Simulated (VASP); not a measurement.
Calculation: LDA (Ceperley-Alder, Perdew-Zunger), VASP's LDA PAW potentials (set 64) (plane waves; VASP 6.6.1).

The input files of a VASP run:

### KPOINTS
```
Automatic mesh
0
Gamma
12 12 1
0 0 0
```

File POSCAR:
```
SnS2 monolayer
1
    3.6122155900     0.0000000000     0.0000000000
   -1.8061077950     3.1282707383     0.0000000000
   -0.0000000000     0.0000000000    18.5560542145
S Sn
2 1
Direct
  0.6666670000   0.3333330000   0.4208764902
  0.3333330000   0.6666670000   0.5791235098
  0.0000000000   0.0000000000   0.5000000000
```

**INCAR**
```
SYSTEM = SnS2 monolayer
PREC = Normal
ENCUT = 400
EDIFF = 1E-6
NELM = 100
ALGO = Normal
LREAL = .FALSE.
LASPH = .TRUE.
ISMEAR = 0
SIGMA = 0.05
LMAXMIX = 4
LWAVE = .FALSE.
LCHARG = .FALSE.
NELMIN = 4
LVHAR = .TRUE.
LORBIT = 11
```

POTCAR, in this order: S Sn_d (LDA.64 set). Program: vasp_std. Read from the step before: WAVECAR.

Output of the run:

**OSZICAR**
```
       N       E                     dE             d eps       ncg     rms          rms(c)
DAV:   1    -0.149456964954E+02   -0.14946E+02   -0.18949E-03   728   0.763E-01    0.791E-03
DAV:   2    -0.149456947727E+02    0.17228E-05   -0.68819E-06   925   0.232E-02    0.244E-03
DAV:   3    -0.149456945090E+02    0.26372E-06   -0.86590E-07   669   0.603E-03    0.189E-03
DAV:   4    -0.149456946049E+02   -0.95982E-07   -0.21494E-07   610   0.340E-03
   1 F= -.14945695E+02 E0= -.14945695E+02  d E =-.400318E-17
```

### OUTCAR
```
------------------------ aborting loop because EDIFF is reached ----------------------------------------
  FORCE on cell =-STRESS in cart. coord.  units (eV):
  Direction    XX          YY          ZZ          XY          YZ          ZX
  --------------------------------------------------------------------------------------
  Total        0.1034994      0.1034994      0.0244932      0.0000000     -0.0000000      0.0000000
  in kB        0.7908332      0.7908334      0.1871510      0.0000000     -0.0000000      0.0000000
  external PRESSURE =       0.5896059 kB  Pullay stress =       0.0000000 kB
  volume of cell :      209.68
      direct lattice vectors                 reciprocal lattice vectors
     3.612215590  0.000000000  0.000000000     0.276838404  0.159832713  0.000000000
    -1.806107795  3.128270738  0.000000000     0.000000000  0.319665427  0.000000000
     0.000000000  0.000000000 18.556054215     0.000000000  0.000000000  0.053890767
  FREE ENERGIE OF THE ION-ELECTRON SYSTEM (eV)
  ---------------------------------------------------
  free  energy   TOTEN  =       -14.9456946049 eV

  energy  without entropy=      -14.9456946049  energy(sigma->0) =      -14.94569460

 total charge

# of ion       s       p       d       tot
------------------------------------------
    1        1.363   2.333   0.000   3.696
    2        1.363   2.333   0.000   3.696
    3        1.034   1.099  10.159  12.293
--------------------------------------------------
tot          3.761   5.765  10.159  19.685
```
(Selected blocks of OUTCAR.)

The cell is a sheet with vacuum, built from SnS2 (1T layered).
